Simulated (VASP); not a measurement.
# From one sheet to two: GaS monolayer, part 2 of 5

Aim: relax GaS monolayer, place its levels against the vacuum, then find how two sheets stack and bind.

VASP 6.6.1, plane waves and PAW; the level of theory is named at each step.

So far. Step 2 (Relaxing the monolayer): The run ended after 7 ionic steps, 0.005 eV below its first step, once forces and stress met EDIFFG = -0.015. Step 3 (A second relaxation): The start already met the threshold, so nothing moved.

## Step 4: Potential and states of the slab

Level of this step: optB86b-vdW; plane waves and PAW (Ga, S) (VASP).

A static run writes the electrostatic potential without exchange and correlation (LVHAR), which is flat in the vacuum and gives the level to count from. The dipole correction cancels the field that unlike faces would set up across the vacuum.

Contents of INCAR:

```
SYSTEM = GaS
PREC = Normal
ENCUT = 350
EDIFF = 1E-06
NELM = 120
ISMEAR = 0
SIGMA = 0.03
LREAL = .FALSE.
ALGO = Fast
GGA = MK
AGGAC = 0
LUSE_VDW = .TRUE.
PARAM1 = 0.1234
PARAM2 = 1
LASPH = .TRUE.
NBANDS = 15
LORBIT = 11
LWAVE = .FALSE.
LCHARG = .TRUE.
IDIPOL = 3
LDIPOL = .TRUE.
DIPOL = 0.5 0.5 0.5
LVHAR = .TRUE.
LVACPOTAV = .TRUE.
NEDOS = 1500
LELF = .TRUE.
```

Contents of POSCAR:

```
GaS
1.0
    3.6134940726      0.0000000000      0.0000000000
   -1.8067470363      3.1293776633      0.0000000000
    0.0000000000      0.0000000000     22.0000000000
Ga S
2 2
Direct
    0.3333333333      0.6666666667      0.4440028664
    0.3333333333      0.6666666667      0.5559971336
    0.6666666667      0.3333333333      0.3936283777
    0.6666666667      0.3333333333      0.6063716223
```

Contents of KPOINTS:

```
Automatic mesh
0
Gamma
12 12 1
0 0 0
```

Contents of KPOINTS_OPT:

```
Line mode
14
Line-mode
Reciprocal
  0.00000000   0.00000000   0.00000000 GAMMA
  0.50000000   0.00000000   0.00000000 M

  0.50000000   0.00000000   0.00000000 M
  0.33333333   0.33333333   0.00000000 K

  0.33333333   0.33333333   0.00000000 K
  0.00000000   0.00000000   0.00000000 GAMMA
```

Potentials, in the order of the species: Ga and S (PBE family, release 64).

Launch:

```
$ mpirun -np 4 vasp_std
```

The program printed:

```text
[banner, memory and clock lines left out]
running    4 mpi-ranks, on    1 nodes
 distrk:  each k-point on    4 cores,    1 groups
 distr:  one band on    1 cores,    4 groups

 POSCAR found type information on POSCAR GaS
 POSCAR found :  2 types and       4 ions
 [... a notice as in an earlier step ...]

 [... a notice as in an earlier step ...]

 LDA part: xc-table for (Slater+PW92), standard interpolation
|                                                                             |
|           W    W    AA    RRRRR   N    N  II  N    N   GGGG   !!!           |
|           W    W   A  A   R    R  NN   N  II  NN   N  G    G  !!!           |
|           W    W  A    A  R    R  N N  N  II  N N  N  G       !!!           |
|           W WW W  AAAAAA  RRRRR   N  N N  II  N  N N  G  GGG   !            |
|           WW  WW  A    A  R   R   N   NN  II  N   NN  G    G                |
|           W    W  A    A  R    R  N    N  II  N    N   GGGG   !!!           |
|                                                                             |
|     The number of bands has been changed from the values supplied in        |
|     The orbitals not found in the WAVECAR file will be initialized with     |
|     random numbers, which is usually adequate. For correlated               |
|     calculations, however, you should redo the groundstate calculation.     |
|     I found NBANDS = 15. Now, NBANDS = 16.                                  |
|                                                                             |

 POSCAR, INCAR and KPOINTS ok, starting setup
 FFT: planning ... GRIDC
 FFT: planning ... GRID_SOFT
 FFT: planning ... GRID
 WAVECAR not read
 entering main loop
       N       E                     dE             d eps       ncg     rms          rms(c)
DAV:   1     0.107292802814E+03    0.10729E+03   -0.47262E+03   608   0.591E+02
DAV:   2     0.169131969832E+01   -0.10560E+03   -0.98000E+02   880   0.134E+02
DAV:   3    -0.113933842683E+02   -0.13085E+02   -0.12948E+02   816   0.538E+01
DAV:   4    -0.117219631589E+02   -0.32858E+00   -0.32776E+00   848   0.103E+01
DAV:   5    -0.117301045753E+02   -0.81414E-02   -0.81405E-02   832   0.163E+00    0.889E+00
RMM:   6    -0.112648159661E+02    0.46529E+00   -0.65250E-01   669   0.344E+00    0.593E+00
RMM:   7    -0.112261338050E+02    0.38682E-01   -0.50030E-01   685   0.322E+00    0.131E+00
RMM:   8    -0.112069052273E+02    0.19229E-01   -0.55185E-02   697   0.129E+00    0.226E-01
RMM:   9    -0.112063857454E+02    0.51948E-03   -0.56800E-03   763   0.507E-01    0.905E-02
RMM:  10    -0.112061993676E+02    0.18638E-03   -0.11007E-03   823   0.210E-01    0.376E-02
RMM:  11    -0.112060713317E+02    0.12804E-03   -0.25844E-04   838   0.961E-02    0.321E-02
RMM:  12    -0.112059783439E+02    0.92988E-04   -0.61198E-05   784   0.461E-02    0.690E-03
RMM:  13    -0.112059191530E+02    0.59191E-04   -0.30752E-05   766   0.288E-02    0.134E-02
RMM:  14    -0.112059747363E+02   -0.55583E-04   -0.22710E-05   732   0.216E-02    0.493E-03
RMM:  15    -0.112060322022E+02   -0.57466E-04   -0.20271E-05   757   0.152E-02    0.135E-03
RMM:  16    -0.112060508347E+02   -0.18633E-04   -0.88382E-06   723   0.944E-03    0.946E-04
RMM:  17    -0.112060534808E+02   -0.26461E-05   -0.76883E-07   594   0.424E-03    0.113E-03
RMM:  18    -0.112060548157E+02   -0.13349E-05   -0.36675E-07   554   0.312E-03    0.563E-04
RMM:  19    -0.112060528729E+02    0.19428E-05   -0.63523E-07   568   0.236E-03    0.538E-04
RMM:  20    -0.112060536068E+02   -0.73390E-06   -0.85678E-08   459   0.160E-03
|                                                                             |
|           W    W    AA    RRRRR   N    N  II  N    N   GGGG   !!!           |
|           W    W   A  A   R    R  NN   N  II  NN   N  G    G  !!!           |
|           W    W  A    A  R    R  N N  N  II  N N  N  G       !!!           |
|           W WW W  AAAAAA  RRRRR   N  N N  II  N  N N  G  GGG   !            |
|           WW  WW  A    A  R   R   N   NN  II  N   NN  G    G                |
|           W    W  A    A  R    R  N    N  II  N    N   GGGG   !!!           |
|                                                                             |
|     Did not find any points to average over, which means that no vacuum     |
|     field-free region was found. Please increase the size of  your cell     |
|     in the dimension of the dipole correction to obtain accurate            |
|     workfunction values.                                                    |
|                                                                             |

   1 F= -.11206054E+02 E0= -.11206054E+02  d E =-.841319E-11
 Start KPOINTS_OPT (optional k-point list driver)
k-point batch [1-19\42]
       N       E                     dE             ncg
DAV:   1    -0.774773358425E+03   -0.61562E+04      608
DAV:   2    -0.262873509663E+04   -0.18540E+04      904
DAV:   3    -0.285407481559E+04   -0.22534E+03      808
DAV:   4    -0.285957196917E+04   -0.54972E+01      808
DAV:   5    -0.285972524083E+04   -0.15327E+00      864
DAV:   6    -0.285973171686E+04   -0.64760E-02      840
DAV:   7    -0.285973197997E+04   -0.26310E-03      896
DAV:   8    -0.285973199446E+04   -0.14493E-04      760
DAV:   9    -0.285973199518E+04   -0.71711E-06      664
[...]
k-point batch [39-42\42]
       N       E                     dE             ncg
DAV:   1     0.612143290906E+04   -0.24478E+03      136
DAV:   2     0.578777887065E+04   -0.33365E+03      200
DAV:   3     0.573948533546E+04   -0.48294E+02      176
DAV:   4     0.573855110691E+04   -0.93423E+00      200
DAV:   5     0.573853029271E+04   -0.20814E-01      160
DAV:   6     0.573852887106E+04   -0.14217E-02      224
DAV:   7     0.573852886551E+04   -0.55415E-05      168
DAV:   8     0.573852886539E+04   -0.12157E-06      152
```

Elapsed: 51 s, on 4 MPI ranks of AMD EPYC 7R43, shared host; peak memory 0.84 GiB.

From OUTCAR (step 4):

```text
The static configuration has the point symmetry D_3h.

 Found     19 irreducible k-points:

   k-points           NKPTS =     19   k-points in BZ     NKDIM =     19   number of bands    NBANDS=     16

   NELECT =      18.0000    total number of electrons

 E-fermi :  -3.4253

 k-point     1 :       0.0000    0.0000    0.0000
  band No.  band energies     occupation
    ...
      5      -4.3119      2.00000
      6      -4.3119      2.00000
      7      -4.2215      2.00000
      8      -4.2215      2.00000
      9      -3.6680      2.00000
     10      -1.0239      0.00000
     11       0.1352      0.00000
     12       1.8714      0.00000
     13       1.8714      0.00000
     14       1.8862      0.00000
    ...

 k-point     2 :       0.0833   -0.0000    0.0000
  band No.  band energies     occupation
    ...
      5      -4.8101      2.00000
      6      -4.6935      2.00000
      7      -4.4199      2.00000
      8      -4.3176      2.00000
      9      -3.5962      2.00000
     10      -0.6370      0.00000
     11       0.5090      0.00000
     12       1.4904      0.00000
     13       1.9844      0.00000
     14       1.9942      0.00000
    ...

Total vdW correction in eV:      3.4698512

  Total       -0.0474848     -0.0474848      0.0135222      0.0000000      0.0000000     -0.0000000
  in kB       -0.3058136     -0.3058136      0.0870860      0.0000000      0.0000000     -0.0000000
  external PRESSURE =      -0.1748471 kB  Pullay stress =       0.0000000 kB

 POSITION                                       TOTAL-FORCE (eV/Angst)
 -----------------------------------------------------------------------------------
     -0.00000      2.08625      9.76806         0.000000     -0.000000     -0.008827
     -0.00000      2.08625     12.23194         0.000000     -0.000000      0.008827
      1.80675      1.04313      8.65982         0.000000      0.000000     -0.001391
      1.80675      1.04313     13.34018        -0.000000      0.000000      0.001391
 -----------------------------------------------------------------------------------
    total drift:                                0.000000     -0.000000      0.000000

  FREE ENERGIE OF THE ION-ELECTRON SYSTEM (eV)
  ---------------------------------------------------
  free  energy   TOTEN  =       -11.2060536068 eV

  energy  without entropy=      -11.2060536068  energy(sigma->0) =      -11.20605361

Total vdW correction in eV:      3.4698475

 vacuum level on the upper side and lower side of the slab         2.908         2.908

[... 9 parts as in an earlier step ...]

[... 5 further parts left out ...]
```

Numbers from this step:

* electronic cycles: 20
* Fermi energy: -3.425 eV
* least gap on mesh and path: 2.527 eV
* least direct gap on mesh and path: 2.644 eV
* vacuum levels: 2.908, 2.908 eV
* ionisation potentials of the upper and lower face: 6.459, 6.459 eV
* electron affinities of the upper and lower face: 3.932, 3.932 eV

The electronic bands at the labelled points (eV, zero at the valence-band top; v1 is the highest filled band, c1 the lowest empty one):

| point | v4 | v3 | v2 | v1 | c1 | c2 | c3 | c4 |
| --- | --- | --- | --- | --- | --- | --- | --- | --- |
| Γ | -0.76 | -0.67 | -0.67 | -0.12 | 2.53 | 3.69 | 5.42 | 5.42 |
| 0.46 of the way | -2.21 | -1.39 | -1.24 | -0.06 | 3.38 | 3.55 | 5.55 | 5.58 |
| M | -2.01 | -1.81 | -1.76 | -1.16 | 2.55 | 2.76 | 4.67 | 4.89 |
| 0.54 of the way | -2.92 | -2.36 | -1.58 | -1.16 | 2.97 | 3.49 | 5.02 | 5.62 |
| K | -3.60 | -2.11 | -1.49 | -1.31 | 2.73 | 3.80 | 4.93 | 5.78 |
| 0.46 of the way | -2.32 | -2.06 | -2.04 | -0.22 | 3.66 | 3.91 | 4.89 | 6.11 |
| Γ | -0.76 | -0.67 | -0.67 | -0.12 | 2.53 | 3.69 | 5.42 | 5.42 |

Of the projections kept (Ga, S), the largest for each band there; the rest of the weight can lie on other orbitals:

| point | v4 | v3 | v2 | v1 | c1 | c2 | c3 | c4 |
| --- | --- | --- | --- | --- | --- | --- | --- | --- |
| Γ | S 0.78 | S 0.80 | S 0.80 | S 0.65 | Ga 0.52 | Ga 0.75 | Ga 0.93 | Ga 0.93 |
| M | S 0.66 | S 0.70 | S 0.77 | Ga 0.60 | Ga 0.60 | Ga 0.69 | Ga 0.84 | Ga 0.79 |
| K | S 0.63 | S 0.74 | S 0.82 | Ga 0.75 | Ga 0.64 | Ga 0.67 | Ga 0.55 | Ga 0.74 |
| Γ | S 0.78 | S 0.80 | S 0.80 | S 0.65 | Ga 0.52 | Ga 0.75 | Ga 0.93 | Ga 0.93 |

Zero at the Fermi level. The planar average of the electrostatic potential by height:

height (Å), planar average of the electrostatic potential (eV) and a bar from the least value:
```
        0        6.3 ##############################
        1        6.3 ##############################
        2        6.3 ##############################
        3        6.3 ##############################
        4        6.3 ##############################
        5        6.3 ##############################
        6        6.3 ##############################
        7        6.1 ##############################
        8        0.7 ####################
        9      -10.1 
       10       -1.1 ################
       11        2.9 ########################
       12       -1.1 ################
       13      -10.1 
       14        0.7 ####################
       15        6.1 ##############################
       16        6.3 ##############################
       17        6.3 ##############################
       18        6.3 ##############################
       19        6.3 ##############################
       20        6.3 ##############################
       21        6.3 ##############################
```

Density of states in the PAW spheres, an atom over height of the layer and energy from the Fermi level.

Values in states/eV, 22 rows by 4 columns, each cell a mean:
```
0.00 0.00 0.00 0.00
0.19 0.13 0.13 0.19
0.27 0.25 0.25 0.27
0.27 0.23 0.23 0.27
0.50 0.39 0.39 0.50
0.66 0.27 0.27 0.66
1.04 0.38 0.38 1.04
0.95 0.43 0.43 0.95
0.38 0.24 0.24 0.38
0.48 0.38 0.38 0.48
0.45 0.36 0.36 0.45
0.14 0.13 0.13 0.14
0.09 0.09 0.09 0.09
0.06 0.07 0.07 0.06
0.11 0.14 0.14 0.11
0.18 0.28 0.28 0.18
0.34 0.74 0.74 0.34
0.14 0.40 0.40 0.14
0.15 0.48 0.48 0.15
0.00 0.00 0.00 0.00
0.00 0.00 0.00 0.00
0.00 0.00 0.00 0.00
```
Columns: height of the layer (Å) from 8.7 to 13.3 (not evenly spaced); rows upwards: energy from the Fermi level (eV) from -7.9 to 0.5.

Valence density in the ca plane at fractional y = 0.333, with atoms of S within 0.2 Å of it. It is the smooth field of the valence electrons, not physical close to the nuclei.

Ten even steps from '0' (0.0 e/Å³) to '9' (1.1 e/Å³), each cell a mean:
```
00000000000000000024664210000113565310000000
00000000000000000159998310000126999720000000
00000000000000000279359410000137817941000000
00000000000000000269679410000137958831000000
00000000000000000136896310000124898520000000
00000000000000000012343210000112343100000000
00000000000000000000111111101111111000000000
00000000000000000000011111111111110000000000
00000000000000000001122111000112221000000000
```
Columns run along c (16.0 Å, from fractional 0.06 to 0.78 of the cell), rows up along a (3.6 Å). Atoms in or near the plane, at fractional coordinates: S at (0.39, 0.67), S at (0.61, 0.67).

ELF in the ca plane at fractional y = 0.333, with atoms of S within 0.2 Å of it. It is the smooth field of the valence electrons, not physical close to the nuclei.

Values, 5 rows by 16 columns, each cell a mean:
```
0.00 0.00 0.00 0.00 0.06 0.22 0.72 0.82 0.71 0.20 0.18 0.69 0.82 0.74 0.23 0.01
0.00 0.00 0.00 0.00 0.09 0.39 0.87 0.62 0.68 0.16 0.14 0.68 0.60 0.88 0.41 0.05
0.00 0.00 0.00 0.00 0.01 0.22 0.74 0.82 0.72 0.19 0.17 0.70 0.82 0.75 0.26 0.05
0.00 0.00 0.00 0.00 0.03 0.02 0.17 0.39 0.48 0.49 0.49 0.48 0.40 0.18 0.02 0.01
0.00 0.00 0.00 0.00 0.04 0.02 0.14 0.35 0.46 0.51 0.51 0.46 0.36 0.15 0.02 0.00
```
Columns run along c (16.0 Å, from fractional 0.06 to 0.78 of the cell), rows up along a (3.6 Å). Atoms in or near the plane, at fractional coordinates: S at (0.39, 0.67), S at (0.61, 0.67).

The map of layer states is cut here 0.5 eV above the Fermi level, so it leaves out the states above that.

The vacuum level lies 6.46 eV above the highest filled level at the upper face; both faces agree, as the slab has next to no dipole.

The program found no field-free point at its default tolerance, but its printed level agrees with the flat part of the planar average.

## Step 5: The slab in a field, field -0.1

A field across the slab, with the atoms held, gives the electronic response: the dipole changes linearly with the field, and the energy has a linear term from the slab's own dipole and a quadratic one from its polarisability.

INCAR, as its differences from that of step 4:

```diff
@@ -18,3 +18,4 @@
 LWAVE = .FALSE.
-LCHARG = .TRUE.
+LCHARG = .FALSE.
+KPAR = 4
 IDIPOL = 3
@@ -22,5 +23,2 @@
 DIPOL = 0.5 0.5 0.5
-LVHAR = .TRUE.
-LVACPOTAV = .TRUE.
-NEDOS = 1500
-LELF = .TRUE.
+EFIELD = -0.1
```

POSCAR is that of step 4.

KPOINTS is that of step 4.

Launch:

```
$ mpirun -np 4 vasp_std
```

The program printed:

```text
[... set-up lines as in an earlier step ...]
 entering main loop
       N       E                     dE             d eps       ncg     rms          rms(c)
DAV:   1     0.107298450297E+03    0.10730E+03   -0.47588E+03   570   0.627E+02
DAV:   2     0.215524854033E+01   -0.10514E+03   -0.10009E+03   849   0.141E+02
DAV:   3    -0.113609363966E+02   -0.13516E+02   -0.13385E+02   759   0.577E+01
DAV:   4    -0.117335651752E+02   -0.37263E+00   -0.37193E+00   763   0.117E+01
DAV:   5    -0.117431058740E+02   -0.95407E-02   -0.95316E-02   781   0.186E+00    0.891E+00
RMM:   6    -0.112669230990E+02    0.47618E+00   -0.68124E-01   624   0.372E+00    0.593E+00
RMM:   7    -0.112287302381E+02    0.38193E-01   -0.54131E-01   673   0.350E+00    0.134E+00
RMM:   8    -0.112087870418E+02    0.19943E-01   -0.59473E-02   686   0.141E+00    0.232E-01
RMM:   9    -0.112084905139E+02    0.29653E-03   -0.65494E-03   739   0.563E-01    0.857E-02
RMM:  10    -0.112081950603E+02    0.29545E-03   -0.16721E-03   764   0.253E-01    0.324E-02
RMM:  11    -0.112081085564E+02    0.86504E-04   -0.32404E-04   791   0.121E-01    0.365E-02
RMM:  12    -0.112080029487E+02    0.10561E-03   -0.92935E-05   764   0.562E-02    0.158E-02
RMM:  13    -0.112079461686E+02    0.56780E-04   -0.26613E-05   747   0.317E-02    0.521E-03
RMM:  14    -0.112079329314E+02    0.13237E-04   -0.14883E-05   643   0.210E-02    0.313E-03
RMM:  15    -0.112080289480E+02   -0.96017E-04   -0.41970E-05   720   0.224E-02    0.606E-03
RMM:  16    -0.112080529005E+02   -0.23953E-04   -0.10627E-05   670   0.119E-02    0.199E-03
RMM:  17    -0.112080534382E+02   -0.53764E-06   -0.11422E-06   568   0.499E-03
   1 F= -.11208053E+02 E0= -.11208053E+02  d E =-.662718E-15
```

Wall time 75 s (4 MPI ranks); peak memory 1.5 GiB.

OUTCAR, selected parts (step 5):

```text
   NELECT =      18.0000    total number of electrons

 dipolmoment           0.000000      0.000000     -0.039863 electrons x Angstroem

 E-fermi :  -3.3971

 k-point     1 :       0.0000    0.0000    0.0000
  band No.  band energies     occupation
    ...
      5      -4.3172      2.00000
      6      -4.3172      2.00000
      7      -4.2183      2.00000
      8      -4.2183      2.00000
      9      -3.6692      2.00000
     10      -1.0255      0.00000
     11       0.1344      0.00000
     12       1.5859      0.00000
     13       1.8702      0.00000
     14       1.8703      0.00000
    ...

Total vdW correction in eV:      3.4698400

  Total       -0.0456248     -0.0456248      0.0114122      0.0000000      0.0000000     -0.0000000
  in kB       -0.2938348     -0.2938348      0.0734977      0.0000000      0.0000000     -0.0000000
  external PRESSURE =      -0.1713906 kB  Pullay stress =       0.0000000 kB

 POSITION                                       TOTAL-FORCE (eV/Angst)
 -----------------------------------------------------------------------------------
     -0.00000      2.08625      9.76806         0.000000     -0.000000      0.010910
     -0.00000      2.08625     12.23194        -0.000000      0.000000      0.028644
      1.80675      1.04313      8.65982        -0.000000      0.000000     -0.020998
      1.80675      1.04313     13.34018        -0.000000      0.000000     -0.018556
 -----------------------------------------------------------------------------------
    total drift:                                0.000000     -0.000001     -0.000054

  FREE ENERGIE OF THE ION-ELECTRON SYSTEM (eV)
  ---------------------------------------------------
  free  energy   TOTEN  =       -11.2080534382 eV

  energy  without entropy=      -11.2080534382  energy(sigma->0) =      -11.20805344

Total vdW correction in eV:      3.4699161

 vacuum level on the upper side and lower side of the slab         2.942         1.501

[... 8 parts as in an earlier step ...]

[... 9 further parts left out ...]
```

This step gave:

```yaml
electronic_cycles: 17
fermi_energy: -3.397 eV
dipole_moment: 0, 0, -0.03986 e·Å
```

VASP counts the dipole in electrons times Å, so a positive number points the physical dipole along −c. A positive EFIELD is likewise a physical field along −c.

Energy at zero smearing: -11.20805 eV.

[end of part 2 of 5]

[Lines on the potential files, build, host, timing and source positions are cut from VASP's logs without a mark.]

[Logs are printed without paths, hosts, clocks, repeated set-up lines and the standing remarks that a program may print on its own settings, such as how far it seeks lower states.]

[Hosts, paths, dates, database ids (printed as entryN), source tags and the programs' standing remarks are cut or masked in the printed files.]

[Runs that stopped without an error message from VASP are left out.]

[In band tables of VASP the shares of atoms and orbitals are scaled to a sum of 1 inside the atoms' spheres.]
